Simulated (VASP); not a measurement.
All values below come from PBE GGA, VASP's PBE PAW potentials (set 64) (plane waves; VASP).

A VASP calculation is set up with these files.

### INCAR
```
SYSTEM = Ni3Si
PREC = Accurate
ENCUT = 480
EDIFF = 1E-7
NELM = 100
ALGO = Normal
LREAL = .FALSE.
LASPH = .TRUE.
ISMEAR = 1
SIGMA = 0.1
GGA = PE
LMAXMIX = 4
LWAVE = .FALSE.
LCHARG = .FALSE.
ISIF = 2
```

### POSCAR
```
Ni3Si
7.0071350
  0.5000000107   0.0000000000   0.0000000000
  0.0000000000   0.5000000107   0.0000000000
  0.0000000000   0.0000000000   0.5000000107
Si Ni
1 3
Cart
  0.0000000000   0.0000000000   0.0000000000
  0.0000000000   0.2500000053   0.2500000053
  0.2500000053   0.0000000000   0.2500000053
  0.2500000053   0.2500000053   0.0285423358
```

KPOINTS:
```
Regular mesh
0
Gamma
  8 8 8
```

POTCAR, in this order: Si Ni (PBE.64 set). Program: vasp_std.

Q: What will the output report for the number of irreducible k-points (NKPTS), number of bands (NBANDS), largest plane-wave count, number of space-group operations, FFT grid (NGX, NGY, NGZ)?

A: 
```yaml
number of irreducible k-points (NKPTS): 75
number of bands (NBANDS): 21
largest_plane_wave_count: 1064
number_of_space_group_operations: 8
FFT grid (NGX, NGY, NGZ): 28 × 28 × 28
```

The compound is Ni3Si in the L1_2 structure. This cell was strained or had an atom moved on purpose. The run is not spin-polarised, so no magnetic state was tried.
